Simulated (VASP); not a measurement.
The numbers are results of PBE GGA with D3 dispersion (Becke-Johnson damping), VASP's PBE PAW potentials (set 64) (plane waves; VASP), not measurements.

A VASP calculation is set up with these files.

### KPOINTS
```
Automatic mesh
0
Gamma
12 12 1
0 0 0
```

INCAR:
```
SYSTEM = WSe2 monolayer
PREC = Normal; ENCUT = 400; LREAL = .False.
LASPH = .True.
EDIFF = 1E-5; NELM = 100; NELMIN = 4
ALGO = Normal; LMAXMIX = 6
ISMEAR = 0; SIGMA = 0.05
GGA = PE; IVDW = 12
IBRION = 2; NSW = 50; ISIF = 4
EDIFFG = -0.03
LWAVE = .True.; LCHARG = .False.
```

File POSCAR:
```
WSe2 monolayer
1
    3.2809968581     0.0000000000     0.0000000000
   -1.6404984291     2.8414263042     0.0000000000
    0.0000000000     0.0000000000    19.1300601755
W Se
1 2
Direct
  0.6666670000   0.3333330000   0.5000000000
  0.3333330000   0.6666670000   0.5864280000
  0.3333330000   0.6666670000   0.4135720000
```

POTCAR, in this order: W_sv Se (PBE.64 set). Program: vasp_std.

What VASP printed:

File OSZICAR:
```
       N       E                     dE             d eps       ncg     rms          rms(c)
DAV:   1     0.155238243945E+03    0.15524E+03   -0.12423E+04   806   0.101E+03
DAV:   2    -0.111915853476E+02   -0.16643E+03   -0.16385E+03   871   0.243E+02
DAV:   3    -0.223735828128E+02   -0.11182E+02   -0.11156E+02   891   0.647E+01
DAV:   4    -0.225208806113E+02   -0.14730E+00   -0.14705E+00   880   0.824E+00
DAV:   5    -0.225237957554E+02   -0.29151E-02   -0.29115E-02   842   0.118E+00    0.220E+01
DAV:   6    -0.217682956470E+02    0.75550E+00   -0.52292E+00   750   0.161E+01    0.784E+00
DAV:   7    -0.216578994244E+02    0.11040E+00   -0.20417E+00   711   0.757E+00    0.413E+00
DAV:   8    -0.215801644178E+02    0.77735E-01   -0.39173E-01   730   0.439E+00    0.660E-01
DAV:   9    -0.215788726352E+02    0.12918E-02   -0.22234E-02   844   0.953E-01    0.475E-01
DAV:  10    -0.215778054465E+02    0.10672E-02   -0.39445E-03   838   0.499E-01    0.803E-02
DAV:  11    -0.215775750413E+02    0.23041E-03   -0.49330E-04   856   0.153E-01    0.559E-02
DAV:  12    -0.215775472244E+02    0.27817E-04   -0.20302E-04   847   0.683E-02    0.153E-02
DAV:  13    -0.215776124918E+02   -0.65267E-04   -0.75780E-05   844   0.382E-02    0.208E-02
DAV:  14    -0.215777577896E+02   -0.14530E-03   -0.50114E-05   743   0.265E-02    0.692E-03
DAV:  15    -0.215777929819E+02   -0.35192E-04   -0.61613E-06   569   0.128E-02    0.303E-03
DAV:  16    -0.215778231450E+02   -0.30163E-04   -0.74775E-06   646   0.772E-03    0.466E-03
DAV:  17    -0.215778481876E+02   -0.25043E-04   -0.16961E-06   559   0.432E-03    0.179E-03
DAV:  18    -0.215778582527E+02   -0.10065E-04   -0.24075E-07   374   0.221E-03    0.114E-03
DAV:  19    -0.215778728955E+02   -0.14643E-04   -0.11013E-06   524   0.294E-03    0.835E-04
DAV:  20    -0.215778753310E+02   -0.24356E-05   -0.80756E-08   354   0.118E-03
   1 F= -.22601371E+02 E0= -.22601371E+02  d E =-.226014E+02
       N       E                     dE             d eps       ncg     rms          rms(c)
DAV:   1    -0.216399538223E+02   -0.62081E-01   -0.26157E+00   646   0.135E+01    0.139E+00
DAV:   2    -0.216079444616E+02    0.32009E-01   -0.29309E-01   803   0.315E+00    0.792E-01
DAV:   3    -0.215978261106E+02    0.10118E-01   -0.58808E-02   698   0.170E+00    0.585E-01
DAV:   4    -0.215935180338E+02    0.43081E-02   -0.14330E-02   864   0.692E-01    0.308E-01
DAV:   5    -0.215927241038E+02    0.79393E-03   -0.26022E-03   841   0.314E-01    0.711E-02
DAV:   6    -0.215926157957E+02    0.10831E-03   -0.28165E-04   844   0.108E-01    0.411E-02
DAV:   7    -0.215925007929E+02    0.11500E-03   -0.20700E-04   762   0.592E-02    0.132E-02
DAV:   8    -0.215925246138E+02   -0.23821E-04   -0.36469E-05   780   0.262E-02    0.137E-02
DAV:   9    -0.215926063040E+02   -0.81690E-04   -0.19854E-05   627   0.177E-02    0.341E-03
DAV:  10    -0.215926495632E+02   -0.43259E-04   -0.33538E-06   582   0.684E-03    0.270E-03
DAV:  11    -0.215926777954E+02   -0.28232E-04   -0.32860E-06   615   0.524E-03    0.127E-03
DAV:  12    -0.215926847872E+02   -0.69919E-05   -0.57289E-07   496   0.241E-03
   2 F= -.22617285E+02 E0= -.22617285E+02  d E =-.159140E-01
       N       E                     dE             d eps       ncg     rms          rms(c)
DAV:   1    -0.216002679591E+02   -0.75902E-02   -0.23404E-01   654   0.400E+00    0.411E-01
DAV:   2    -0.215975405001E+02    0.27275E-02   -0.22653E-02   821   0.886E-01    0.221E-01
DAV:   3    -0.215966550477E+02    0.88545E-03   -0.47211E-03   704   0.490E-01    0.171E-01
DAV:   4    -0.215962624163E+02    0.39263E-03   -0.10947E-03   881   0.192E-01    0.902E-02
DAV:   5    -0.215962223607E+02    0.40056E-04   -0.19970E-04   832   0.877E-02    0.211E-02
DAV:   6    -0.215962578221E+02   -0.35461E-04   -0.22081E-05   553   0.311E-02    0.113E-02
DAV:   7    -0.215963271972E+02   -0.69375E-04   -0.23808E-05   635   0.212E-02    0.466E-03
DAV:   8    -0.215963661853E+02   -0.38988E-04   -0.44499E-06   590   0.872E-03    0.406E-03
DAV:   9    -0.215964233063E+02   -0.57121E-04   -0.12885E-05   639   0.102E-02    0.129E-03
DAV:  10    -0.215964336211E+02   -0.10315E-04   -0.13340E-06   541   0.365E-03    0.680E-04
DAV:  11    -0.215964405597E+02   -0.69386E-05   -0.17324E-06   600   0.317E-03
   3 F= -.22620734E+02 E0= -.22620734E+02  d E =-.193630E-01
       N       E                     dE             d eps       ncg     rms          rms(c)
DAV:   1    -0.216053367217E+02   -0.89031E-02   -0.20449E-01   646   0.358E+00    0.373E-01
DAV:   2    -0.216026389015E+02    0.26978E-02   -0.22338E-02   694   0.925E-01    0.208E-01
DAV:   3    -0.216019160601E+02    0.72284E-03   -0.19328E-03   736   0.328E-01    0.820E-02
DAV:   4    -0.216015761470E+02    0.33991E-03   -0.84195E-04   850   0.162E-01    0.376E-02
DAV:   5    -0.216015685897E+02    0.75573E-05   -0.64795E-05   778   0.479E-02
   4 F= -.22622425E+02 E0= -.22622425E+02  d E =-.169072E-02
       N       E                     dE             d eps       ncg     rms          rms(c)
DAV:   1    -0.216466873296E+02   -0.45111E-01   -0.18418E+00   646   0.108E+01    0.110E+00
DAV:   2    -0.216220952457E+02    0.24592E-01   -0.20053E-01   710   0.274E+00    0.621E-01
DAV:   3    -0.216158234127E+02    0.62718E-02   -0.17456E-02   681   0.978E-01    0.243E-01
DAV:   4    -0.216132635427E+02    0.25599E-02   -0.75174E-03   848   0.484E-01    0.110E-01
DAV:   5    -0.216132364166E+02    0.27126E-04   -0.60083E-04   707   0.147E-01    0.317E-02
DAV:   6    -0.216133240222E+02   -0.87606E-04   -0.10783E-04   826   0.563E-02    0.186E-02
DAV:   7    -0.216136628263E+02   -0.33880E-03   -0.14269E-04   688   0.497E-02    0.103E-02
DAV:   8    -0.216138135989E+02   -0.15077E-03   -0.33241E-05   705   0.282E-02    0.670E-03
DAV:   9    -0.216139790995E+02   -0.16550E-03   -0.58443E-05   712   0.233E-02    0.361E-03
DAV:  10    -0.216140069062E+02   -0.27807E-04   -0.76987E-06   652   0.102E-02    0.229E-03
DAV:  11    -0.216140158739E+02   -0.89677E-05   -0.26205E-06   574   0.481E-03
   5 F= -.22624607E+02 E0= -.22624607E+02  d E =-.387307E-02
```

### OUTCAR
```
------------------------ aborting loop because EDIFF is reached ----------------------------------------
 Edisp (eV)   -1.01059
  FORCE on cell =-STRESS in cart. coord.  units (eV):
  Direction    XX          YY          ZZ          XY          YZ          ZX
  --------------------------------------------------------------------------------------
  Total      -0.08366    -0.08366    -0.01051     0.00000     0.00000     0.00000
  in kB      -0.75156    -0.75156    -0.09443     0.00000     0.00000     0.00000
  external pressure =       -0.53 kB  Pullay stress =        0.00 kB
  volume of cell :      178.34
      direct lattice vectors                 reciprocal lattice vectors
     3.290013590 -0.000000000 -0.000000000     0.303950112  0.175485701 -0.000000000
    -1.645006795  2.849234988  0.000000000     0.000000000  0.350971403 -0.000000000
     0.000000000  0.000000000 19.025347001    -0.000000000 -0.000000000  0.052561459
 POSITION                                       TOTAL-FORCE (eV/Angst)
 -----------------------------------------------------------------------------------
      1.64501      0.94974      9.51267         0.000000      0.000000      0.000000
     -0.00000      1.89949     11.19800        -0.000000     -0.000000      0.006901
     -0.00000      1.89949      7.82735        -0.000000     -0.000000     -0.006901
 -----------------------------------------------------------------------------------
    total drift:                               -0.000787      0.000459      0.000000
  FREE ENERGIE OF THE ION-ELECTRON SYSTEM (eV)
  ---------------------------------------------------
  free  energy   TOTEN  =       -22.6246070052 eV

  energy  without entropy=      -22.6246070052  energy(sigma->0) =      -22.62460701

 reached required accuracy - stopping structural energy minimisation
```
(Selected blocks of OUTCAR.)

CONTCAR:
```
WSe2 monolayer
   1.00000000000000
     3.2900135898052740   -0.0000000000029897   -0.0000000000000000
    -1.6450067949553637    2.8492349884011547    0.0000000000000000
     0.0000000000000000    0.0000000000000000   19.0253470009091963
  W               Se
     1     2
Direct
     0.6666669999999968    0.3333330000000032    0.5000000000000000
     0.3333330000000032    0.6666669999999968    0.5885831030490152
     0.3333330000000032    0.6666669999999968    0.4114168969509848
```

The cell is a sheet with vacuum, built from WSe2 (2H layered).
